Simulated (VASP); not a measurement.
Given:

```
NaCl
1.0
    4.01950     0.00000     0.00000
    0.00000     5.68443     0.00000
    0.00000     0.00000    27.17667
Na Cl
6 6
Direct
  0.00000   0.00000   0.31512
  0.50000   0.50000   0.38907
  0.00000   0.00000   0.46302
  0.50000   0.50000   0.53698
  0.00000   0.00000   0.61093
  0.50000   0.50000   0.68488
  0.50000   0.00000   0.38907
  0.00000   0.50000   0.31512
  0.50000   0.00000   0.53698
  0.00000   0.50000   0.46302
  0.50000   0.00000   0.68488
  0.00000   0.50000   0.61093
```

Computed with PBE GGA, VASP's PBE PAW potentials (set 64) (plane waves; VASP). Numerical set-up: PREC = Normal, EDIFF = 1E-5, 400 eV cut-off, 5×4×1 Γ-centred mesh, Gaussian smearing of 0.050 eV, potentials Na_pv Cl.

### Question
The ions are relaxed. Give the cell that the relaxation ends in.

### Answer

```
NaCl
1.0
    4.01950     0.00000     0.00000
    0.00000     5.68443     0.00000
    0.00000     0.00000    27.17667
Na Cl
6 6
Cartesian
  0.00000   0.00000   8.73921
  2.00975   2.84222  10.44498
  0.00000   0.00000  12.62479
  2.00975   2.84222  14.55187
  0.00000   0.00000  16.73168
  2.00975   2.84222  18.43746
  2.00975   0.00000  10.56064
  0.00000   2.84222   8.53746
  2.00975   0.00000  14.61584
  0.00000   2.84222  12.56082
  2.00975   0.00000  18.63920
  0.00000   2.84222  16.61603
```

### Question
How much energy does the relaxation gain?

### Answer
The energy (σ→0) changes by -7.4 meV/atom, in 10 ionic steps.

```
step  E(σ→0) (eV)  max force (eV/Å)  pressure (GPa)  volume (Å³)
----  -----------  ----------------  --------------  -----------
1        -39.6640             0.346           -0.35       620.95
2        -39.6811             0.309           -0.34       620.95
3        -39.7186             0.175           -0.29       620.95
4        -39.7223             0.265           -0.17       620.95
5        -39.7331             0.155           -0.23       620.95
6        -39.7406             0.098           -0.22       620.95
7        -39.7459             0.053           -0.20       620.95
8        -39.7463             0.059           -0.19       620.95
9        -39.7489             0.047           -0.19       620.95
10       -39.7533             0.021           -0.19       620.95
```

The cell is a thin slab with vacuum, built from NaCl (rock salt): (110) face.
